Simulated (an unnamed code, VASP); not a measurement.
# Cross-check of SnSeS (1T-SnSSe 4 layers, AA) between VASP and the unnamed code, part 2 of 2

One calculation is typed for both programs; each brings its own data sets. How far apart do they land? The cell is taken from a series of runs on this material, whose earlier steps may have relaxed, scaled, displaced or heated it; both programs get it as it stands.

VASP 6.6.1 and the unnamed code.

So far: Set-up; VASP: single point, PBE with D3(BJ).

## Step 3: unnamed code: single point, PBE with D3(BJ)

Level of this step: the unnamed code beside VASP: Kohn-Sham DFT, plane waves, PBE with D3(BJ) (unnamed code).

The unnamed code runs on its default PAW (the set named soft_2) files.

The same cell, functional, mesh and smearing now go to the unnamed code, which takes its cutoff from its data sets.

File input.yaml:

```yaml
crystal:
  lattice:
    - [3.7521166235, 0.0, 0.0]
    - [-1.8760583117, 3.2494283139, 0.0]
    - [0.0, 0.0, 38.8161293998]
  atoms:
    - { symbol: Se, position: [0.6666666667, 0.3333333333, 0.2318623763] }
    - { symbol: Sn, position: [0.0, 0.0, 0.2735229835] }
    - { symbol: S, position: [0.3333333333, 0.6666666667, 0.3111578233] }
    - { symbol: Se, position: [0.6666666667, 0.3333333333, 0.3842439729] }
    - { symbol: Sn, position: [0.0, 0.0, 0.4258190023] }
    - { symbol: S, position: [0.3333333333, 0.6666666667, 0.463433764] }
    - { symbol: Se, position: [0.6666666667, 0.3333333333, 0.5366478664] }
    - { symbol: Sn, position: [0.0, 0.0, 0.5782210293] }
    - { symbol: S, position: [0.3333333333, 0.6666666667, 0.6158387223] }
    - { symbol: Se, position: [0.6666666667, 0.3333333333, 0.6888816065] }
    - { symbol: Sn, position: [0.0, 0.0, 0.7305071698] }
    - { symbol: S, position: [0.3333333333, 0.6666666667, 0.7681376237] }
kpoints:
  mp_grid: { grid: [12, 12, 1] }
  band_path:
    path: [[0, 0, 0], [0.5, 0, 0], [0.33333333, 0.33333333, 0], [0, 0, 0]]
    npoints: 16
hamiltonian:
  xc: pbe
  dispersion: d3bj
scf:
  occupations: { method: fermi_dirac, width: 0.02585 }
  convergence: { dr2_threshold: 1.0e-10 }
efield:
  axis: 3
  dipole_correction: true
  ramp_position: 0.97
  ramp_width: 0.06
  amplitude: 0
output:
  dos: { projected: true, e_range: [-6, 5] }
  write_potential: true
  write_density: true
  volumetric_format: npy
  elf: true
```

Command:

```sh
> dft run input.yaml --threads 4 --pin off --max-ram 8192MiB --backend cpu --events-out ev --progress --plain --runs-dir out
```

Numbers of over 12 decimals in the logs are rounded to 6 here.

The log of the run:

```text
Engine: dft, x86_64-unknown-linux-gnu
Pseudopotentials: kind: paw
Pseudopotential: Se, paw, valence charge 16, recommended cutoff 420 eV (normal), Se.paw
Pseudopotential: Sn, paw, valence charge 14, recommended cutoff 420 eV (normal), Sn.paw
Pseudopotential: S, paw, valence charge 6, recommended cutoff 420 eV (normal), S.paw
Functional definition: PBE
  parameter kappa = 0.804
  parameter beta = 0.066725
  exchange = pbe_x(kappa = kappa, mu = beta*pi^2/3)
  correlation = pbe_c(beta = beta)
Crystal: 12 atoms, lattice volume = 473.255 Å³
Basis set: ecut = 420 eV, 9273 PW (Γ)
Bands: 87, of which v1, the nominal top of the filled ones, is band 72 counted from 1 (71 counted from 0)
Symmetry: 6 space group operations
Space group: P3m1 (ITA 156), of the structure as read, at distance tolerance 7.8e-5 Å
k-points: 19 of 144 (time reversal used)
Non-local potential: Se, projectors of the file, l = 0: 2, l = 1: 2, l = 2: 3, l = 3: 1
Non-local potential: Sn, projectors of the file, l = 0: 2, l = 1: 2, l = 2: 2, l = 3: 2
Non-local potential: S, projectors of the file, l = 0: 2, l = 1: 2, l = 2: 2
PAW form: soft (Blöchl's): semilocal exchange-correlation on the pseudo side does not see the compensation charge
PAW one-centre angular grid: Se, 590 points (default); XC on 64 Gauss nodes
PAW one-centre angular grid: Sn, 590 points (default); XC on 64 Gauss nodes
PAW one-centre angular grid: S, 110 points (default); XC on 64 Gauss nodes
Initial density: superposition of atomic densities (neutral atoms: chi_scale 0, normalization atom), corrected by the library's trained network
Initial wavefunctions: pseudopotential atomic-orbital guess
Functional: x = pbe(κ = 0.804, μ = 0.219515), c = pbe(β = 0.066725)
SCF iter   1: F=—  HF=-49589.223723 eV  |F-HF|=—  |Δ(HF+E_count)|=         —  Δρ=1.65e-3  dr2=6.11e-2  ethr=1.77e-3  p=-0.061 e·Å  D=-2.35e-2 V/Å  ΔV_dip=0.91 eV  dr2_dipole=6.04e-3  V_vac-E_F(+/−)=6.06/5.15 eV  ⟨swp⟩=7.1  Hψ=6717  notcnv=0  defer=37
efield: sawtooth ramp at fractional position 0.9700 (set: `efield.ramp_position`, or a place that a band, a saddle search or an elastic batch's reference lends), width 0.0600; the density the first Hamiltonian is built on has a dipole p = -0.061 e·Å; the dipole correction subtracts the counter field D = -2.35e-2 V/Å, which shifts the + side's vacuum level by +0.91 eV against the − side's; the planar-averaged density in the ramp window peaks in size at 1.2e-5 e/Å³
preconditioner: auto → Resta (q_TF=auto, 2.238 Å⁻¹)  ε∞=2.2  [insulator: Δε(μ)=0.633 eV  Ē_g=15.609 eV  σ=0.026 eV  W_gap=1.00  n_scr=104 (ndim 8)  ℏωp=17.4 eV  f_vac=0.394  D(μ)=0.00/eV (n_scr^D=0)  ε∞_Penn≈2.2  vacuum switching on, ρ_ref=1.8e-2 e/Å³]
SCF iter   2: F=—  HF=-49589.221162 eV  |F-HF|=—  |Δ(HF+E_count)|=   2.56e-3  Δρ=1.47e-3  dr2=7.25e-2  ethr=4.24e-5  p=-0.021 e·Å  D=-8.19e-3 V/Å  ΔV_dip=0.32 eV  dr2_dipole=3.54e-2  V_vac-E_F(+/−)=5.92/5.60 eV  ⟨swp⟩=3.3  Hψ=3159  notcnv=0  defer=189
SCF iter   3: F=—  HF=-49589.211742 eV  |F-HF|=—  |Δ(HF+E_count)|=   9.42e-3  Δρ=5.38e-4  dr2=5.68e-3  ethr=4.24e-5  p=-0.070 e·Å  D=-2.68e-2 V/Å  ΔV_dip=1.04 eV  dr2_dipole=3.64e-3  V_vac-E_F(+/−)=6.19/5.15 eV  ⟨swp⟩=2.4  Hψ=1878  notcnv=0  defer=189
SCF iter   4: F=—  HF=-49589.211890 eV  |F-HF|=—  |Δ(HF+E_count)|=   1.48e-4  Δρ=3.37e-4  dr2=3.76e-3  ethr=3.94e-6  p=-0.055 e·Å  D=-2.11e-2 V/Å  ΔV_dip=0.82 eV  dr2_dipole=7.62e-4  V_vac-E_F(+/−)=6.09/5.27 eV  ⟨swp⟩=1.8  Hψ=2032  notcnv=0  defer=185
SCF iter   5: F=—  HF=-49589.211660 eV  |F-HF|=—  |Δ(HF+E_count)|=   2.29e-4  Δρ=1.75e-4  dr2=1.28e-4  ethr=2.61e-6  p=-0.061 e·Å  D=-2.34e-2 V/Å  ΔV_dip=0.91 eV  dr2_dipole=8.89e-6  V_vac-E_F(+/−)=6.15/5.24 eV  ⟨swp⟩=2.0  Hψ=1720  notcnv=0  defer=185
SCF iter   6: F=—  HF=-49589.211769 eV  |F-HF|=—  |Δ(HF+E_count)|=   1.09e-4  Δρ=7.89e-5  dr2=4.91e-5  ethr=8.92e-8  p=-0.061 e·Å  D=-2.33e-2 V/Å  ΔV_dip=0.90 eV  dr2_dipole=3.74e-8  V_vac-E_F(+/−)=6.14/5.24 eV  ⟨swp⟩=2.2  Hψ=1995  notcnv=0  defer=185
SCF iter   7: F=—  HF=-49589.211789 eV  |F-HF|=—  |Δ(HF+E_count)|=   1.95e-5  Δρ=4.01e-5  dr2=5.58e-5  ethr=3.41e-8  p=-0.061 e·Å  D=-2.33e-2 V/Å  ΔV_dip=0.91 eV  dr2_dipole=1.50e-6  V_vac-E_F(+/−)=6.15/5.24 eV  ⟨swp⟩=2.0  Hψ=1833  notcnv=0  defer=185
SCF iter   8: F=—  HF=-49589.211785 eV  |F-HF|=—  |Δ(HF+E_count)|=   3.50e-6  Δρ=1.17e-5  dr2=9.35e-7  ethr=3.41e-8  p=-0.061 e·Å  D=-2.32e-2 V/Å  ΔV_dip=0.90 eV  dr2_dipole=8.64e-9  V_vac-E_F(+/−)=6.15/5.24 eV  ⟨swp⟩=2.0  Hψ=1708  notcnv=0  defer=185
SCF iter   9: F=—  HF=-49589.211824 eV  |F-HF|=—  |Δ(HF+E_count)|=   3.83e-5  Δρ=7.43e-6  dr2=6.06e-7  ethr=6.50e-10  p=-0.061 e·Å  D=-2.32e-2 V/Å  ΔV_dip=0.90 eV  dr2_dipole=1.47e-8  V_vac-E_F(+/−)=6.15/5.24 eV  ⟨swp⟩=2.3  Hψ=1995  notcnv=0  defer=185
SCF iter  10: F=—  HF=-49589.211824 eV  |F-HF|=—  |Δ(HF+E_count)|=   1.96e-7  Δρ=3.56e-6  dr2=7.19e-8  ethr=4.21e-10  p=-0.061 e·Å  D=-2.32e-2 V/Å  ΔV_dip=0.90 eV  dr2_dipole=4.69e-12  V_vac-E_F(+/−)=6.15/5.24 eV  ⟨swp⟩=2.0  Hψ=1719  notcnv=0  defer=185
SCF iter  11: F=—  HF=-49589.211824 eV  |F-HF|=—  |Δ(HF+E_count)|=   8.43e-8  Δρ=1.30e-6  dr2=9.07e-9  ethr=5.00e-11  p=-0.061 e·Å  D=-2.32e-2 V/Å  ΔV_dip=0.90 eV  dr2_dipole=7.20e-10  V_vac-E_F(+/−)=6.15/5.24 eV  ⟨swp⟩=2.0  Hψ=1996  notcnv=0  defer=185
SCF iter  12: F=—  HF=-49589.211824 eV  |F-HF|=—  |Δ(HF+E_count)|=   1.39e-8  Δρ=5.69e-7  dr2=7.05e-9  ethr=6.30e-12  p=-0.061 e·Å  D=-2.32e-2 V/Å  ΔV_dip=0.90 eV  dr2_dipole=3.90e-9  V_vac-E_F(+/−)=6.15/5.24 eV  ⟨swp⟩=2.0  Hψ=2054  notcnv=0  defer=185
SCF iter  13: F=—  HF=-49589.211824 eV  |F-HF|=—  |Δ(HF+E_count)|=  9.46e-11  Δρ=2.86e-7  dr2=4.88e-10  ethr=4.90e-12  p=-0.061 e·Å  D=-2.32e-2 V/Å  ΔV_dip=0.90 eV  dr2_dipole=1.67e-10  V_vac-E_F(+/−)=6.15/5.24 eV  ⟨swp⟩=2.0  Hψ=1767  notcnv=0  defer=185
SCF iter  14: F=—  HF=-49589.211824 eV  |F-HF|=—  |Δ(HF+E_count)|=  3.49e-10  Δρ=1.08e-7  dr2=2.42e-10  ethr=1.00e-12  p=-0.061 e·Å  D=-2.32e-2 V/Å  ΔV_dip=0.90 eV  dr2_dipole=1.86e-11  V_vac-E_F(+/−)=6.15/5.24 eV  ⟨swp⟩=2.0  Hψ=1853  notcnv=0  defer=185
SCF iter  15: F=-49589.211824 eV  HF=-49589.211824 eV  |F-HF|=1.09e-10  |Δ(HF+E_count)|=  1.96e-10  Δρ=5.83e-8  dr2=5.73e-11  ethr=1.00e-12  p=-0.061 e·Å  D=-2.32e-2 V/Å  ΔV_dip=0.90 eV  dr2_dipole=6.53e-12  V_vac-E_F(+/−)=6.15/5.24 eV  ⟨swp⟩=11.4  Hψ=6388  notcnv=0
SCF 1 converged in 15 iterations: F = -49589.211824 eV  dr2 = 5.73e-11
  greatest PAW one-centre occupation: 1.000 electrons in one spin orbital (limit 2), on the Se atom at site 3 (counted from 0), in its partial waves of l = 2
NSCF: frozen V_eff on 49 k-points
efield: sawtooth ramp at fractional position 0.9700 (kept from the solve that this one continues, or follows in the run), width 0.0600; the density the first Hamiltonian is built on has a dipole p = -0.061 e·Å; the dipole correction subtracts the counter field D = -2.32e-2 V/Å, which shifts the + side's vacuum level by +0.90 eV against the − side's; the planar-averaged density in the ramp window peaks in size at 3.7e-6 e/Å³
WARN: The output density's exchange-correlation potential varies sharply where the density is thin. Do not read a vacuum level from v_tot or v_xc, or from such a field of the output density. On a cell that repeats whose density bears no net charge and no dipole along the vacuum's axis use v_es (v_loc + v_h of the components); under efield.dipole_correction with no amplitude use v_es + v_field, which holds any externa [...]
SCF converged after 15 iterations
Free energy (F): -49589.211824 eV
Harris-Foulkes:  -49589.211824 eV  (|F-HF|=1.09e-10)
Internal energy: -49589.211817 eV  (E = F + TS)
E sigma→0 (E₀):  -49589.211821 eV
Entropy (-TS):   -0.000007 eV (-0.001 meV/atom)
Fermi energy:    2.655593 eV
Dipole field:    D = -0.023219 V/Å  (p = -0.060725 e·Å, saw-weighted, corrected)
Work function:   Φ+ = 6.1459 eV   Φ− = 5.2447 eV
Levels:          The Fermi level and band energies are counted from a zero that moves with the ramp; work functions are not
--- Per-component energies (eV) ---
  E_band       = -2721.646438
  E_kinetic    = 1649.094674
  E_local      = -175263.860089  (includes V_loc(G=0)·N_el)
  E_nonlocal   = -2391.271743
  E_hartree    = 87501.698554
  E_xc         = -2328.522622
  E_vxc        = -1119.350016  (∫ρ·V_xc dr)
  E_paw        = -26613.096611  (= ΣΔE_a)
  E_vpaw       = -598.330593  (= ΣTr[D̂ρ^β])
  E_aug_tail   = -0.002411  (compensation charges beyond the density's cutoff)
  E_efield     = 0.000705  (sawtooth field / dipole correction)
  E_vefield    = -1.322928  (∫n·V_field dr)
  E_ewald      = 67860.578935
  E_disp       = -3.831210  (pairwise vdW)
  E_smearing   = -0.000007  (= −TS)
  E_closure    = 0.000000  (closes the sum)
  Σ components = -49589.211824   (vs F -49589.211824, Δ=0.00e0)
--- Band table (eV; the first three rows and the last of 19) ---
  k-point 0: bands = [... 68 lower, 2.2115, 2.2115, 2.4213, 2.4213, 3.4272, 3.9280, 4.3579, 4.7497, ... 11 higher]
  k-point 1: bands = [... 68 lower, 2.0122, 2.1655, 2.1999, 2.4174, 3.8802, 4.2496, 4.5205, 4.8071, ... 11 higher]
  k-point 2: bands = [... 68 lower, 1.9482, 2.1199, 2.1369, 2.3702, 4.1424, 4.3767, 4.5873, 4.8483, ... 11 higher]
  k-point 18: bands = [... 68 lower, 1.3310, 1.4627, 1.7481, 1.8631, 3.5369, 3.9239, 4.3102, 4.7178, ... 11 higher]
```

It took 94 s on 4 threads of Intel Xeon at 2.50GHz (Skylake/Cascade Lake), shared host; peak memory 2.2 GiB.

In the SCF lines HF is the Harris–Foulkes energy and dr2 the Hartree energy of the density residual, in eV; the loop may stop once dr2 is under the threshold and the program's other checks hold. Hψ counts applications of the Hamiltonian.

## Step 4: Differences

Known differences besides the potentials themselves: the data sets hold 144 valence electrons in the unnamed code (on its default PAW (the set named soft_2) files) and 104 in VASP; the cutoff is 420 eV in the unnamed code and 400 eV in VASP. Total energies have different zeros and are not compared.

The two programs side by side:

| quantity | unnamed code | VASP | difference |
| --- | --- | --- | --- |
| gap on the k mesh (eV) | 0.444 | 0.478 | -0.033 |

A gap on the mesh is an upper bound, since the band edges may lie between its points. Where the cell holds vacuum, a pressure given here is an average over it and none of the material.

## Step 5: Outcome

```json
{
 "difference in gap on the k mesh (single point, PBE with D3(BJ))": "-0.033 eV"
}
```

The difference in gap on the k mesh is -0.033 eV (single point, PBE with D3(BJ)), within the 0.08 eV picked in this series as the mark of a large difference. The data sets hold unlike numbers of valence electrons (144 in the unnamed code and 104 in VASP), so part of the differences may come from the potentials. How closely two codes agree says nothing of how well the functional describes the real material.

[Lines on the potential files, build, host, timing and source positions are cut from VASP's logs without a mark.]

[Logs are printed without paths, hosts, clocks, repeated set-up lines and the standing remarks that a program may print on its own settings, such as how far it seeks lower states.]

[Hosts, paths, dates, database ids (printed as entryN), source tags and the programs' standing remarks are cut or masked in the printed files.]

[VASP runs that did not converge can be left out without a line of their own.]
